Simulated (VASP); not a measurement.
All values below come from HSE06 screened hybrid, VASP's PBE PAW potentials (set 64) (plane waves; VASP 6.6.1).

The input files of a VASP run:

**INCAR**
```
SYSTEM = Mg31O31
PREC = Normal
ENCUT = 400
EDIFF = 1E-5
NELM = 50
ALGO = Normal
LREAL = Auto
LASPH = .TRUE.
ISMEAR = 0
SIGMA = 0.05
GGA = PE
LWAVE = .FALSE.
LCHARG = .FALSE.
NELMIN = 4
ISYM = 0
NELECT = 249.0
ISPIN = 2
NUPDOWN = 3
MAGMOM = 62*0.0484
LORBIT = 10
HFSCREEN = 0.2
AEXX = 0.25
LHFCALC = .TRUE.
PRECFOCK = Fast
ISIF = 0
```

**POSCAR**
```
Mg31O31
1
    8.4869590160     0.0000000000     0.0000000000
    0.0000000000     8.4869590160     0.0000000000
    0.0000000000     0.0000000000     8.4869590160
Mg O
31 31
Direct
  0.4999369741   0.9999012228   0.9974395153
  0.7487078236   0.2511400409   0.9994425902
  0.7503460813   0.0000275501   0.2508377389
  0.9999421154   0.9999047282   0.9987936192
  0.2511013645   0.2510799230   0.9995559866
  0.5000339243   0.4998706136   0.9957625484
  0.7488287444   0.7487006775   0.9994142829
  0.2493927599   0.9999568188   0.2509530992
  0.4998265210   0.2422956427   0.2548762966
  0.7576503639   0.5000266623   0.2549349055
  0.4997111274   0.9998749599   0.5024018312
  0.7432266036   0.2564540862   0.4994896226
  0.7490636780   0.9998211168   0.7484006713
  0.0000749827   0.4999274204   0.9977482016
  0.2513036770   0.7486626307   0.9994514920
  0.9998405313   0.2495684679   0.2511024326
  0.2423614482   0.4999915122   0.2552169814
  0.4999586969   0.7577606028   0.2547718218
  0.9996512805   0.9998888202   0.5010722550
  0.2559558298   0.2562582045   0.4996013147
  0.7434230010   0.7435336841   0.4993179596
  0.2504670688   0.9998132895   0.7485183148
  0.4997658764   0.2562677677   0.7418950054
  0.7435429075   0.4999228897   0.7420296453
  0.0000099469   0.7504893793   0.2510102355
  0.9997463000   0.4999964358   0.5026641737
  0.2562220534   0.7435620900   0.4995435765
  0.9997341696   0.2505249106   0.7486866833
  0.2562260397   0.4998862761   0.7421202384
  0.4999166451   0.7433486667   0.7417149060
  0.9998814223   0.7492201746   0.7485953376
  0.7470378260   0.2528765567   0.2499467139
  0.9999687155   0.4999780865   0.2471505157
  0.9997057761   0.2484592769   0.4990323215
  0.2526709756   0.2528293368   0.2500496474
  0.7470999702   0.7471637738   0.2498126419
  0.9998566002   0.0000655806   0.2490727162
  0.4996854357   0.2366225026   0.4969570447
  0.7631502718   0.4999713552   0.4970366757
  0.9998032095   0.7514648000   0.4989493070
  0.7484507580   0.2512436869   0.7495345620
  0.9998272469   0.4998373957   0.7524274822
  0.9999301032   0.2502249348   0.0009064547
  0.2527752168   0.7471373386   0.2499740774
  0.4998572065   0.0000267874   0.2468822120
  0.2364091272   0.4998928629   0.4971913880
  0.4998374380   0.7632577231   0.4968199712
  0.7512056956   0.0000183654   0.4987681379
  0.2510584661   0.2511760990   0.7495750974
  0.4998777237   0.4998485124   0.7619718426
  0.7485809108   0.7486323425   0.7494565683
  0.9997495064   0.9998529773   0.7506650883
  0.4998961220   0.2513895519   0.0040398472
  0.7485150214   0.4999098635   0.0041097640
  0.0000757124   0.7496437197   0.0007901412
  0.2482094563   0.9999424867   0.4989061957
  0.2512363607   0.7485532900   0.7495266284
  0.4997786614   0.9998873621   0.7520786507
  0.2515169149   0.4998670342   0.0042556556
  0.5000498814   0.7484140601   0.0039735878
  0.7496255487   0.9999467459   0.0006557763
  0.2502321826   0.9998873252   0.0007270039
```

### KPOINTS
```
Automatic mesh
0
Gamma
1 1 1
0 0 0
```

POTCAR, in this order: Mg O (PBE.64 set). Program: vasp_gam. Read from the step before: WAVECAR.

What VASP printed:

**OSZICAR**
```
       N       E                     dE             d eps       ncg     rms          rms(c)
DAV:   1    -0.426578447044E+03   -0.42658E+03   -0.75517E+00   632   0.784E+00    0.166E+00
DAV:   2    -0.426652643217E+03   -0.74196E-01   -0.17402E-01   690   0.104E+00    0.168E+00
DAV:   3    -0.426747320879E+03   -0.94678E-01   -0.12028E-01   802   0.139E+00    0.165E+00
DAV:   4    -0.426745021400E+03    0.22995E-02   -0.21533E-01   754   0.180E+00    0.984E-01
DAV:   5    -0.426736826907E+03    0.81945E-02   -0.78671E-02   706   0.925E-01    0.776E-01
DAV:   6    -0.426733983612E+03    0.28433E-02   -0.12281E-02   684   0.367E-01    0.592E-01
DAV:   7    -0.426735716109E+03   -0.17325E-02   -0.33883E-02   682   0.535E-01    0.366E-01
DAV:   8    -0.426738786472E+03   -0.30704E-02   -0.23218E-02   690   0.444E-01    0.304E-01
DAV:   9    -0.426739371923E+03   -0.58545E-03   -0.73540E-03   722   0.272E-01    0.262E-01
DAV:  10    -0.426738929100E+03    0.44282E-03   -0.66673E-03   850   0.233E-01    0.204E-01
DAV:  11    -0.426738840458E+03    0.88642E-04   -0.47859E-03   746   0.170E-01    0.161E-01
DAV:  12    -0.426739289410E+03   -0.44895E-03   -0.37179E-03   704   0.106E-01    0.143E-01
DAV:  13    -0.426739938177E+03   -0.64877E-03   -0.36586E-03   698   0.100E-01    0.129E-01
DAV:  14    -0.426740611883E+03   -0.67371E-03   -0.38602E-03   688   0.101E-01    0.124E-01
DAV:  15    -0.426741258001E+03   -0.64612E-03   -0.38861E-03   698   0.892E-02    0.127E-01
DAV:  16    -0.426741906203E+03   -0.64820E-03   -0.42196E-03   720   0.928E-02    0.133E-01
DAV:  17    -0.426742604419E+03   -0.69822E-03   -0.47616E-03   736   0.106E-01    0.144E-01
DAV:  18    -0.426743361386E+03   -0.75697E-03   -0.53945E-03   730   0.123E-01    0.156E-01
DAV:  19    -0.426744157736E+03   -0.79635E-03   -0.59903E-03   738   0.140E-01    0.167E-01
DAV:  20    -0.426744966976E+03   -0.80924E-03   -0.64260E-03   738   0.153E-01    0.175E-01
DAV:  21    -0.426745765721E+03   -0.79874E-03   -0.66529E-03   722   0.161E-01    0.180E-01
DAV:  22    -0.426746532991E+03   -0.76727E-03   -0.66409E-03   716   0.165E-01    0.182E-01
DAV:  23    -0.426747249954E+03   -0.71696E-03   -0.64457E-03   722   0.166E-01    0.183E-01
DAV:  24    -0.426747902577E+03   -0.65262E-03   -0.60952E-03   716   0.165E-01    0.180E-01
DAV:  25    -0.426748478423E+03   -0.57585E-03   -0.56179E-03   706   0.162E-01    0.176E-01
DAV:  26    -0.426748973029E+03   -0.49461E-03   -0.50624E-03   708   0.157E-01    0.169E-01
DAV:  27    -0.426749386189E+03   -0.41316E-03   -0.44474E-03   706   0.150E-01    0.161E-01
DAV:  28    -0.426749722911E+03   -0.33672E-03   -0.38361E-03   700   0.142E-01    0.151E-01
DAV:  29    -0.426749992723E+03   -0.26981E-03   -0.32281E-03   706   0.131E-01    0.140E-01
DAV:  30    -0.426750205925E+03   -0.21320E-03   -0.26679E-03   692   0.120E-01    0.129E-01
DAV:  31    -0.426750374621E+03   -0.16870E-03   -0.21784E-03   706   0.109E-01    0.117E-01
DAV:  32    -0.426750509111E+03   -0.13449E-03   -0.17528E-03   692   0.966E-02    0.106E-01
DAV:  33    -0.426750617579E+03   -0.10847E-03   -0.14099E-03   690   0.860E-02    0.952E-02
DAV:  34    -0.426750706653E+03   -0.89074E-04   -0.11325E-03   676   0.760E-02    0.854E-02
DAV:  35    -0.426750780296E+03   -0.73644E-04   -0.91304E-04   698   0.675E-02    0.768E-02
DAV:  36    -0.426750841287E+03   -0.60990E-04   -0.74009E-04   682   0.602E-02    0.690E-02
DAV:  37    -0.426750891579E+03   -0.50292E-04   -0.60222E-04   682   0.541E-02    0.622E-02
DAV:  38    -0.426750932631E+03   -0.41053E-04   -0.49087E-04   674   0.489E-02    0.561E-02
DAV:  39    -0.426750965846E+03   -0.33214E-04   -0.40019E-04   666   0.443E-02    0.507E-02
DAV:  40    -0.426750992545E+03   -0.26700E-04   -0.32588E-04   666   0.400E-02    0.458E-02
DAV:  41    -0.426751013928E+03   -0.21383E-04   -0.26502E-04   650   0.362E-02    0.414E-02
DAV:  42    -0.426751031182E+03   -0.17254E-04   -0.21649E-04   634   0.328E-02    0.374E-02
DAV:  43    -0.426751045234E+03   -0.14052E-04   -0.17677E-04   618   0.296E-02    0.339E-02
DAV:  44    -0.426751056842E+03   -0.11608E-04   -0.14558E-04   602   0.269E-02    0.306E-02
DAV:  45    -0.426751066481E+03   -0.96385E-05   -0.12026E-04   578   0.245E-02    0.278E-02
DAV:  46    -0.426751074545E+03   -0.80644E-05   -0.99466E-05   530   0.224E-02
   1 F= -.42675107E+03 E0= -.42675107E+03  d E =-.714336E-11  mag=     3.0000
```

**OUTCAR**
```
------------------------ aborting loop because EDIFF is reached ----------------------------------------
  volume of cell :      611.30
      direct lattice vectors                 reciprocal lattice vectors
     8.486959016  0.000000000  0.000000000     0.117827834  0.000000000  0.000000000
     0.000000000  8.486959016  0.000000000     0.000000000  0.117827834  0.000000000
     0.000000000  0.000000000  8.486959016     0.000000000  0.000000000  0.117827834
  FREE ENERGIE OF THE ION-ELECTRON SYSTEM (eV)
  ---------------------------------------------------
  free  energy   TOTEN  =      -426.7510745452 eV

  energy  without entropy=     -426.7510745452  energy(sigma->0) =     -426.75107455

  exchange ACFDT corr.  =         0.00000000  see jH, gK, PRB 81, 115126

 total charge

# of ion       s       p       d       tot
------------------------------------------
    1        0.148   0.172   0.074   0.393
    2        0.148   0.170   0.073   0.390
    3        0.148   0.169   0.072   0.388
    4        0.150   0.171   0.073   0.393
    5        0.148   0.170   0.073   0.390
    6        0.157   0.184   0.076   0.416
    7        0.148   0.170   0.073   0.391
    8        0.148   0.169   0.072   0.388
    9        0.151   0.175   0.072   0.398
   10        0.151   0.175   0.073   0.398
   11        0.158   0.186   0.084   0.428
   12        0.148   0.170   0.073   0.391
   13        0.149   0.168   0.071   0.388
   14        0.147   0.172   0.074   0.393
   15        0.148   0.170   0.073   0.391
   16        0.148   0.169   0.072   0.388
   17        0.151   0.175   0.073   0.398
   18        0.151   0.175   0.072   0.398
   19        0.150   0.172   0.074   0.396
   20        0.148   0.170   0.073   0.391
   21        0.148   0.169   0.073   0.391
   22        0.149   0.168   0.071   0.388
   23        0.147   0.168   0.072   0.387
   24        0.147   0.168   0.072   0.387
   25        0.147   0.169   0.072   0.388
   26        0.157   0.189   0.083   0.430
   27        0.148   0.169   0.073   0.391
   28        0.149   0.168   0.071   0.388
   29        0.147   0.168   0.072   0.387
   30        0.147   0.168   0.071   0.387
   31        0.149   0.168   0.071   0.388
   32        1.578   3.578   0.000   5.156
   33        1.581   3.588   0.000   5.169
   34        1.582   3.561   0.000   5.143
   35        1.578   3.577   0.000   5.156
   36        1.579   3.577   0.000   5.155
   37        1.579   3.579   0.000   5.158
   38        1.583   3.561   0.000   5.144
   39        1.581   3.570   0.000   5.150
   40        1.580   3.567   0.000   5.147
   41        1.581   3.575   0.000   5.155
   42        1.579   3.573   0.000   5.152
   43        1.580   3.575   0.000   5.155
   44        1.578   3.577   0.000   5.156
   45        1.582   3.585   0.000   5.167
   46        1.579   3.574   0.000   5.153
   47        1.581   3.570   0.000   5.150
   48        1.582   3.562   0.000   5.144
   49        1.581   3.574   0.000   5.155
   50        1.585   3.563   0.000   5.148
   51        1.581   3.575   0.000   5.156
   52        1.582   3.575   0.000   5.157
   53        1.577   3.571   0.000   5.149
   54        1.578   3.569   0.000   5.147
   55        1.580   3.574   0.000   5.154
   56        1.582   3.563   0.000   5.144
   57        1.580   3.576   0.000   5.156
   58        1.580   3.571   0.000   5.150
   59        1.578   3.567   0.000   5.146
   60        1.579   3.564   0.000   5.143
   61        1.580   3.575   0.000   5.154
   62        1.580   3.574   0.000   5.154
--------------------------------------------------
tot         53.614 116.061   2.268 171.944

 magnetization (x)

# of ion       s       p       d       tot
------------------------------------------
    1        0.007  -0.000   0.000   0.007
    2        0.009   0.000  -0.000   0.009
    3        0.009   0.000  -0.000   0.009
    4        0.010   0.000  -0.000   0.010
    5        0.009   0.000  -0.000   0.009
    6        0.010   0.015   0.006   0.031
    7        0.009  -0.000  -0.000   0.009
    8        0.009   0.000  -0.000   0.009
    9        0.009   0.010   0.004   0.022
   10        0.009   0.010   0.003   0.022
   11        0.004   0.002  -0.000   0.006
   12        0.008  -0.000  -0.000   0.007
   13        0.011   0.000  -0.000   0.011
   14        0.007  -0.000   0.000   0.007
   15        0.009  -0.000  -0.000   0.009
   16        0.009   0.000   0.000   0.009
   17        0.009   0.010   0.003   0.022
   18        0.009   0.010   0.004   0.022
   19        0.008   0.000  -0.000   0.008
   20        0.008  -0.000  -0.000   0.007
   21        0.008   0.000  -0.000   0.007
   22        0.011   0.000  -0.000   0.011
   23        0.008  -0.000  -0.000   0.007
...
```
(Selected blocks of OUTCAR.)

The cell is charged, with a uniform compensating background. The supercell is sampled at Γ alone, which is coarse: total energies, pressure and levels can be off, energies of defects by several tenths of an eV.

The cell is a supercell with a defect, built from MgO (rock salt): vac_Mg-vac_O, charge -1. NUPDOWN = 3 holds it in a high-spin state with three unpaired electrons. This is an excited state: with one electron added to a closed-shell neutral cell, the ground state is expected to have a single unpaired electron, so the energy and moments here aren't those of the ground state. The cell's shape comes from a PBE relaxation.
